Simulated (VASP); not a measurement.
Level of theory: optB86b-vdW, VASP's PBE PAW potentials (set 64) (plane waves; VASP).

Input for VASP

### KPOINTS
```
k-points along high-symmetry lines
15
Line-mode
Reciprocal
  0.000000   0.000000   0.000000 ! GAMMA
  0.500000   0.000000   0.500000 ! X

  0.500000   0.000000   0.500000 ! X
  0.625000   0.250000   0.625000 ! U

  0.375000   0.375000   0.750000 ! K
  0.000000   0.000000   0.000000 ! GAMMA

  0.000000   0.000000   0.000000 ! GAMMA
  0.500000   0.500000   0.500000 ! L

  0.500000   0.500000   0.500000 ! L
  0.500000   0.250000   0.750000 ! W

  0.500000   0.250000   0.750000 ! W
  0.500000   0.000000   0.500000 ! X
```

**POSCAR**
```
Li2S
2.8408670
  0.0000000000   1.0000001355   1.0000001355
  1.0000001355   0.0000000000   1.0000001355
  1.0000001355   1.0000001355   0.0000000000
Li S
2 1
Cart
  0.5000000678   0.5000000678   0.5000000678
  1.5000002033   1.5000002033   1.5000002033
  0.0000000000   0.0000000000   0.0000000000
```

### INCAR
```
AGGAC = 0.0
ALGO = Normal
EDIFF = 1E-7
ENCUT = 520
GGA = MK
ICHARG = 11
ISMEAR = 0
LASPH = T
LCHARG = F
LORBIT = 11
LREAL = F
LUSE_VDW = T
LWAVE = F
NELM = 100
PARAM1 = 0.1234
PARAM2 = 1.0
PREC = Accurate
SIGMA = 0.05
SYSTEM = Li2S
```

POTCAR, in this order: Li_sv S (PBE.64 set). Program: vasp_std. Read from the step before: CHGCAR.

The resulting files:

**OSZICAR**
```
       N       E                     dE             d eps       ncg     rms          rms(c)
DAV:   1     0.409697259381E+02    0.40970E+02   -0.56899E+03  1800   0.116E+03
DAV:   2    -0.279465562038E+01   -0.43764E+02   -0.41580E+02  2306   0.193E+02
DAV:   3    -0.804106563837E+01   -0.52464E+01   -0.52323E+01  3224   0.553E+01
DAV:   4    -0.828992856606E+01   -0.24886E+00   -0.24873E+00  2574   0.124E+01
DAV:   5    -0.829560357900E+01   -0.56750E-02   -0.56743E-02  2782   0.174E+00
DAV:   6    -0.829568158436E+01   -0.78005E-04   -0.78005E-04  2684   0.194E-01
DAV:   7    -0.829568362566E+01   -0.20413E-05   -0.20413E-05  2944   0.239E-02
DAV:   8    -0.829568366993E+01   -0.44263E-07   -0.44261E-07  2684   0.268E-03
   1 F= -.82956837E+01 E0= -.82956837E+01  d E =-.205462E-18
```

### OUTCAR
```
 val. band max:        1.4905185789   @ k =   0.0000   0.0000   0.0000

 cond. band min:       4.8718229878   @ k =   0.5000   0.0000   0.5000



 k-point     1 :       0.0000    0.0000    0.0000
  band No.  band energies     occupation
      1     -42.6195      2.00000
      2     -42.5754      2.00000
      3      -9.5304      2.00000
      4       1.4905      2.00000
      5       1.4905      2.00000
      6       1.4905      2.00000
      7       5.8328      0.00000
      8       7.7611      0.00000
      9       7.7611      0.00000
     10       7.7611      0.00000

 k-point     2 :       0.0357    0.0000    0.0357
  band No.  band energies     occupation
      1     -42.6193      2.00000
      2     -42.5756      2.00000
      3      -9.5240      2.00000
      4       1.4428      2.00000
      5       1.4659      2.00000
      6       1.4659      2.00000
      7       5.8911      0.00000
      8       7.7717      0.00000
      9       7.8046      0.00000
     10       7.8047      0.00000

 k-point     3 :       0.0714    0.0000    0.0714
  band No.  band energies     occupation
      1     -42.6187      2.00000
      2     -42.5761      2.00000
      3      -9.5048      2.00000
      4       1.3096      2.00000
      5       1.3950      2.00000
      6       1.3950      2.00000
      7       6.0499      0.00000
      8       7.8029      0.00000
      9       7.9323      0.00000
     10       7.9324      0.00000

 k-point     4 :       0.1071    0.0000    0.1071
  band No.  band energies     occupation
      1     -42.6178      2.00000
      2     -42.5769      2.00000
      3      -9.4737      2.00000
      4       1.1144      2.00000
      5       1.2855      2.00000
      6       1.2855      2.00000
      7       6.2647      0.00000
      8       7.8536      0.00000
      9       8.1365      0.00000
     10       8.1365      0.00000

 k-point     5 :       0.1429    0.0000    0.1429
  band No.  band energies     occupation
...
```

The density is held fixed in this step, so its total energy and stress have no physical meaning.

The compound is Li2S in the antifluorite structure. It was relaxed first.
